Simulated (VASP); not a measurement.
# RbBi6 (Pm-3m) in VASP: single point with PBE

Aim: the single point of RbBi6 with PBE.

Program: VASP 6.6.1. These are calculated values, not measurements. Logs are shortened: lines on timing, memory, paths and dates and some standing lists are left out, and cuts for length are marked.

## (1) The cell of the first run

It takes space group Pm-3m (No. 221, cubic). Conventional cell: a = 6.070 Å, b = 6.070 Å, c = 6.070 Å, α = 90.00°, β = 90.00°, γ = 90.00°. Around Rb (site symmetry m-3m) lie 24 Bi at 4.46 Å. Bi (site symmetry 4mm) is surrounded by 5 Bi at 2.41 to 2.59 Å.

The cell was built by a generator and needn't be a form met in nature.

## (2) Single point, PBE (species swapped into the YB6 type (Pm-3m, No. 221))

File INCAR:

```
SYSTEM = RbBi6
  ALGO = Fast
  EDIFF = 1E-7
  ENCUT = 520
  GGA = PE
  ISIF = 2
  ISMEAR = 0
  LASPH = .True.
  LCHARG = .True.
  LELF = .True.
  LREAL = .False.
  LVHAR = .True.
  LWAVE = .False.
  NBANDS = 58
  NELM = 100
  PREC = Accurate
  SIGMA = 0.1
```

File KPOINTS:

```
k-points
0
Gamma
  4 4 4
  0 0 0
```

File POSCAR:

```
RbBi6
1.0
    6.0701842300      0.0000000000      0.0000000000
    0.0000000000      6.0701842300      0.0000000000
    0.0000000000      0.0000000000      6.0701842300
Rb Bi
1 6
Direct
    0.0000000000      0.0000000000      0.0000000000
    0.8011341100      0.5000000000      0.5000000000
    0.1988658900      0.5000000000      0.5000000000
    0.5000000000      0.5000000000      0.8011341100
    0.5000000000      0.5000000000      0.1988658900
    0.5000000000      0.1988658900      0.5000000000
    0.5000000000      0.8011341100      0.5000000000
```

Potentials or basis: VASP PAW PBE potentials, release 64 (Rb_sv, Bi_d).

Launch:

```
$ cat potpaw_PBE.64/Rb_sv/POTCAR potpaw_PBE.64/Bi_d/POTCAR > POTCAR
$ mpirun -np 1 vasp_std > vasp.out
```

OUTCAR:

```text
SYSTEM = RbBi6
   EDIFF = 1E-7
   ENCUT = 520
   GGA = PE
   ISIF = 2
   ISMEAR = 0
   LASPH = .True.
   LREAL = .False.
   NELM = 100
   PREC = Accurate

 ion  position               nearest neighbor table
   1  0.000  0.000  0.000-   2 4.46   3 4.46   4 4.46   5 4.46   6 4.46   7 4.46   2 4.46   3 4.46
                             6 4.46   7 4.46   2 4.46   3 4.46   4 4.46   5 4.46   2 4.46   3 4.46
   2  0.801  0.500  0.500-   3 2.41   4 2.59   5 2.59   6 2.59   7 2.59   3 3.66   1 4.46   1 4.46
                             1 4.46   1 4.46
   3  0.199  0.500  0.500-   2 2.41   4 2.59   5 2.59   6 2.59   7 2.59   2 3.66   1 4.46   1 4.46
                             1 4.46   1 4.46
   4  0.500  0.500  0.801-   5 2.41   3 2.59   2 2.59   6 2.59   7 2.59   5 3.66   1 4.46   1 4.46
                             1 4.46   1 4.46
   5  0.500  0.500  0.199-   4 2.41   3 2.59   2 2.59   6 2.59   7 2.59   4 3.66   1 4.46   1 4.46
                             1 4.46   1 4.46
   6  0.500  0.199  0.500-   7 2.41   3 2.59   4 2.59   5 2.59   2 2.59   7 3.66   1 4.46   1 4.46
                             1 4.46   1 4.46
   7  0.500  0.801  0.500-   6 2.41   3 2.59   4 2.59   5 2.59   2 2.59   6 3.66   1 4.46   1 4.46
                             1 4.46   1 4.46

  LATTYP: Found a simple cubic cell.
 ALAT       =     6.0701842300

  Lattice vectors:

 A1 = (   6.0701842300,   0.0000000000,   0.0000000000)
 A2 = (   0.0000000000,   6.0701842300,   0.0000000000)
 A3 = (   0.0000000000,   0.0000000000,   6.0701842300)

Analysis of symmetry for initial positions (statically):
=====================================================================
 Subroutine PRICEL returns:
 Original cell was already a primitive cell.

 Routine SETGRP: Setting up the symmetry group for a
 simple cubic supercell.

 Subroutine GETGRP returns: Found 48 space group operations
 (whereof 48 operations were pure point group operations)
 out of a pool of 48 trial point group operations.

The static configuration has the point symmetry O_h .

Analysis of symmetry for dynamics (positions and initial velocities):
=====================================================================
 Subroutine PRICEL returns:
 Original cell was already a primitive cell.

 Routine SETGRP: Setting up the symmetry group for a
 simple cubic supercell.

 Subroutine GETGRP returns: Found 48 space group operations
 (whereof 48 operations were pure point group operations)
 out of a pool of 48 trial point group operations.

The dynamic configuration has the point symmetry O_h .

 Subroutine INISYM returns: Found 48 space group operations
 (whereof 48 operations are pure point group operations),
 and found     1 'primitive' translations

----------------------------------------------------------------------------------------

                                     Primitive cell

  volume of cell :     223.6689

  direct lattice vectors                    reciprocal lattice vectors
     6.070184230  0.000000000  0.000000000     0.164739646  0.000000000  0.000000000
     0.000000000  6.070184230  0.000000000     0.000000000  0.164739646  0.000000000
     0.000000000  0.000000000  6.070184230     0.000000000  0.000000000  0.164739646

  length of vectors
     6.070184230  6.070184230  6.070184230     0.164739646  0.164739646  0.164739646

  position of ions in fractional coordinates (direct lattice)
     0.000000000  0.000000000  0.000000000
     0.801134110  0.500000000  0.500000000
     0.198865890  0.500000000  0.500000000
     0.500000000  0.500000000  0.801134110
     0.500000000  0.500000000  0.198865890
     0.500000000  0.198865890  0.500000000
     0.500000000  0.801134110  0.500000000

  ion indices of the primitive-cell ions
   primitive index   ion index
                 1           1
                 2           2
                 3           3
                 4           4
                 5           5
                 6           6
                 7           7

----------------------------------------------------------------------------------------

 KPOINTS: k-points

Automatic generation of k-mesh.
 Grid dimensions read from file:
 generate k-points for:    4    4    4

 Generating k-lattice:

  Cartesian coordinates                     Fractional coordinates (reciprocal lattice)
     0.041184911  0.000000000  0.000000000     0.250000000  0.000000000  0.000000000
     0.000000000  0.041184911  0.000000000     0.000000000  0.250000000  0.000000000
     0.000000000  0.000000000  0.041184911     0.000000000  0.000000000  0.250000000

  Length of vectors
     0.041184911  0.041184911  0.041184911

  Shift w.r.t. Gamma in fractional coordinates (k-lattice)
     0.000000000  0.000000000  0.000000000

 Subroutine IBZKPT returns following result:
 ===========================================

 Found     10 irreducible k-points:

 Following reciprocal coordinates:
            Coordinates               Weight
  0.000000  0.000000  0.000000      1.000000
  0.250000  0.000000  0.000000      6.000000
  0.500000  0.000000  0.000000      3.000000
  0.250000  0.250000  0.000000     12.000000
  0.500000  0.250000  0.000000     12.000000
  0.500000  0.500000  0.000000      3.000000
  0.250000  0.250000  0.250000      8.000000
  0.500000  0.250000  0.250000     12.000000
  0.500000  0.500000  0.250000      6.000000
  0.500000  0.500000  0.500000      1.000000
   k-points           NKPTS =     10   k-points in BZ     NKDIM =     10   number of bands    NBANDS=     58
   number of dos      NEDOS =    301   number of ions     NIONS =      7
   total plane-waves  NPLWV = 110592
   dimension x,y,z NGX =    48 NGY =   48 NGZ =   48
   dimension x,y,z NGXF=    96 NGYF=   96 NGZF=   96
   ions per type =               1   6
   NGX,Y,Z   is equivalent  to a cutoff of  13.15, 13.15, 13.15 a.u.
   NGXF,Y,Z  is equivalent  to a cutoff of  26.29, 26.29, 26.29 a.u.
 SYSTEM =  RbBi6
   PREC   = accura    normal or accurate (medium, high low for compatibility)
   ISTART =      0    job   : 0-new  1-cont  2-samecut
   ICHARG =      2    charge: 1-file 2-atom 10-const
   ISPIN  =      1    spin polarized calculation?
   LNONCOLLINEAR =      F non collinear calculations
   LSORBIT =      F    spin-orbit coupling
   LASPH  =      T    aspherical Exc in radial PAW
   ENCUT  =  520.0 eV  38.22 Ry    6.18 a.u.  11.29 11.29 11.29*2*pi/ulx,y,z
   NELM   =    100;   NELMIN=  2; NELMDL= -5     # of ELM steps
   EDIFF  = 0.1E-06   stopping-criterion for ELM
   LREAL  =      F    real-space projection
   EDIFFG = 0.1E-05   stopping-criterion for IOM
   NSW    =      0    number of steps for IOM
   IBRION =     -1    ionic relax: 0-MD 1-quasi-New 2-CG
   NFREE  =      0    steps in history (QN), initial steepest desc. (CG)
   ISIF   =      2    stress and relaxation
   ISYM   =      2    0-nonsym 1-usesym 2-fastsym
   POTIM  = 0.5000    time-step for ionic-motion
   TEBEG  =    0.0;   TEEND  =   0.0 temperature during run
   PSTRESS=    0.0 pullay stress
   NELECT =      99.0000    total number of electrons
   NUPDOWN=      -1.0000    fix difference up-down
   EMIN   =  10.00;   EMAX   =-10.00  energy-range for DOS
   EFERMI =   0.00;   METHOD = LEGACY
   ISMEAR =     0;   SIGMA  =   0.10  broadening in eV -4-tet -1-fermi 0-gaus
   EFERMI_NEDOS =   21; number of points for ismear=-14 and -15
   IALGO  =     68    algorithm
   IMIX   =      4    mixing-type and parameters
     AMIX     =   0.40;   BMIX     =  1.00
     AMIX_MAG =   1.60;   BMIX_MAG =  1.00
  volume/ion in A,a.u.               =      31.95       215.63
  Fermi-wavevector in a.u.,A,eV,Ry     =   1.247627  2.357673 21.178456  1.556573
  Thomas-Fermi vector in A             =   2.381750
   LORBIT       =      0    0 simple, 1 ext, 2 COOP (PROOUT), +10 PAW based schemes
   GGA     = PE    functional components
   LHFCALC =     F    Hartree Fock is set to
   AEXX    =    0.0000 exact exchange contribution
   IVDW    =     0    specifies the selected vdW correction
   LEPSILON=     F    determine dielectric tensor
   LRPA    =     F    only Hartree local field effects (RPA)
 non-spin polarized calculation
 RMM-DIIS sequential band-by-band and
 Gauss-broadening in eV      SIGMA  =   0.10
  energy-cutoff  :      520.00
  volume of cell :      223.67
 maximum number of plane-waves:      6062
 NGX is ok and might be reduce to    48
   NGX = 23   NGY = 23   NGZ = 23

 number of electron      99.0000064 magnetization

 Free energy of the ion-electron system (eV)
  ---------------------------------------------------
  ext. energy  EPLUGINS =         0.00000000
  ---------------------------------------------------
  free energy    TOTEN  =         2.81405061 eV

  energy without entropy =        2.85642778  energy(sigma->0) =        2.83523919

 E-fermi :   7.3734     XC(G=0):  -9.2559

 val. band max:        7.3640300512   @ k =   0.2500   0.0000   0.0000
 cond. band min:       7.4768602493   @ k =   0.5000   0.5000   0.2500
 fundamental gap:      0.1128301981
 Fermi energy:         7.3734310692

 k-point     1 :       0.0000    0.0000    0.0000
  band No.  band energies     occupation
      1     -20.8983      2.00000
      2     -18.8347      2.00000
      3     -17.6320      2.00000
      4     -17.6320      2.00000
      5     -17.6320      2.00000
      6     -17.4496      2.00000
[... 50 lines left out ...]
     57      11.0992      0.00000
     58      11.1013      0.00000

 k-point     2 :       0.2500    0.0000    0.0000
  band No.  band energies     occupation
      1     -20.8982      2.00000
      2     -18.7326      2.00000
      3     -17.8649      2.00000
      4     -17.6747      2.00000
      5     -17.6747      2.00000
      6     -17.4656      2.00000
[... 50 lines left out ...]
     57      11.0646      0.00000
     58      11.0674      0.00000

 k-point     3 :       0.5000    0.0000    0.0000
  band No.  band energies     occupation
      1     -20.8982      2.00000
      2     -18.5825      2.00000
      3     -18.0806      2.00000
      4     -17.7155      2.00000
      5     -17.7155      2.00000
      6     -17.4858      2.00000
[... 50 lines left out ...]
     57      11.1569      0.00000
     58      11.1933      0.00000

 k-point     4 :       0.2500    0.2500    0.0000
  band No.  band energies     occupation
      1     -20.8982      2.00000
      2     -18.6272      2.00000
      3     -17.8722      2.00000
      4     -17.8331      2.00000
      5     -17.6844      2.00000
      6     -17.6512      2.00000
[... 50 lines left out ...]
     57      11.2249      0.00000
     58      11.8718      0.00000

 k-point     5 :       0.5000    0.2500    0.0000
  band No.  band energies     occupation
      1     -20.8981      2.00000
      2     -18.4645      2.00000
      3     -18.0603      2.00000
      4     -17.8234      2.00000
      5     -17.7528      2.00000
      6     -17.7140      2.00000
[... 50 lines left out ...]
     57      11.0971      0.00000
     58      11.3693      0.00000

 k-point     6 :       0.5000    0.5000    0.0000
  band No.  band energies     occupation
      1     -20.8981      2.00000
      2     -18.2469      2.00000
      3     -18.0196      2.00000
      4     -18.0196      2.00000
      5     -17.9248      2.00000
      6     -17.7125      2.00000
[... 50 lines left out ...]
     57      10.9408      0.00000
     58      10.9616      0.00000

 k-point     7 :       0.2500    0.2500    0.2500
  band No.  band energies     occupation
      1     -20.8981      2.00000
      2     -18.5207      2.00000
      3     -17.8630      2.00000
      4     -17.8630      2.00000
      5     -17.8066      2.00000
      6     -17.7104      2.00000
[... 50 lines left out ...]
     57      11.1991      0.00000
     58      12.2164      0.00000

 k-point     8 :       0.5000    0.2500    0.2500
  band No.  band energies     occupation
      1     -20.8981      2.00000
      2     -18.3495      2.00000
      3     -18.0419      2.00000
      4     -17.8365      2.00000
      5     -17.8051      2.00000
      6     -17.7989      2.00000
[... 50 lines left out ...]
     57      11.2834      0.00000
     58      11.6901      0.00000

 k-point     9 :       0.5000    0.5000    0.2500
  band No.  band energies     occupation
      1     -20.8981      2.00000
      2     -18.1278      2.00000
      3     -18.0029      2.00000
      4     -18.0029      2.00000
      5     -17.9237      2.00000
      6     -17.8160      2.00000
[... 50 lines left out ...]
     57      10.3091      0.00000
     58      10.8513      0.00000

 k-point    10 :       0.5000    0.5000    0.5000
  band No.  band energies     occupation
      1     -20.8980      2.00000
      2     -17.9563      2.00000
      3     -17.9563      2.00000
      4     -17.9563      2.00000
      5     -17.9227      2.00000
      6     -17.9227      2.00000
[... 50 lines left out ...]
     57       9.3647      0.00000
     58      11.2572      0.00000

------------------------ aborting loop because EDIFF is reached ----------------------------------------

  FORCE on cell =-STRESS in cart. coord.  units (eV):
  Direction    XX          YY          ZZ          XY          YZ          ZX
  --------------------------------------------------------------------------------------
  -------------------------------------------------------------------------------------
  Total       90.6093075     90.6093075     90.6093075      0.0000000      0.0000000     -0.0000000
  in kB      649.0494364    649.0494364    649.0494364      0.0000000      0.0000000     -0.0000000
  external PRESSURE =     649.0494364 kB  Pullay stress =       0.0000000 kB

 VOLUME and BASIS-vectors are now :
 -----------------------------------------------------------------------------
  energy-cutoff  :      520.00
  volume of cell :      223.67
      direct lattice vectors                 reciprocal lattice vectors
     6.070184230  0.000000000  0.000000000     0.164739646  0.000000000  0.000000000
     0.000000000  6.070184230  0.000000000     0.000000000  0.164739646  0.000000000
     0.000000000  0.000000000  6.070184230     0.000000000  0.000000000  0.164739646

 POSITION                                       TOTAL-FORCE (eV/Angst)
 -----------------------------------------------------------------------------------
      0.00000      0.00000      0.00000         0.000000      0.000000     -0.000000
      4.86303      3.03509      3.03509         8.481601      0.000000     -0.000000
      1.20715      3.03509      3.03509        -8.481601     -0.000000     -0.000000
      3.03509      3.03509      4.86303         0.000000      0.000000      8.481601
      3.03509      3.03509      1.20715        -0.000000     -0.000000     -8.481601
      3.03509      1.20715      3.03509        -0.000000     -8.481601     -0.000000
      3.03509      4.86303      3.03509         0.000000      8.481601     -0.000000
 -----------------------------------------------------------------------------------
    total drift:                                0.000000     -0.000000     -0.000000

  FREE ENERGIE OF THE ION-ELECTRON SYSTEM (eV)
  ---------------------------------------------------
  free  energy   TOTEN  =         2.8140506083 eV

  energy  without entropy=        2.8564277786  energy(sigma->0) =        2.83523919
```

It took 6.3 min on 1 thread of AMD EPYC 7R43 (Zen 3), shared host; peak memory 0.34 GiB.

What came out:

```yaml
Free_energy: 2.8141 eV
Pressure: 64.9 GPa
Largest_force: 8.482 eV/Å
Band_gap_on_the_k_mesh: none (metal or under the smearing width)
```

Forces in eV/Å, atoms in the order of the input:
```
Rb   0.000  0.000  0.000
Bi   8.482  0.000  0.000
Bi  -8.482  0.000  0.000
Bi   0.000  0.000  8.482
Bi   0.000  0.000 -8.482
Bi   0.000 -8.482  0.000
Bi   0.000  8.482  0.000
```

Caveat: the pressure on the cell as given is tens of GPa; spin-orbit coupling is left out, which moves the levels of the heavy elements; forces of over 1 eV/Å show positions far from the minimum, so gaps and moduli don't describe the material at rest.
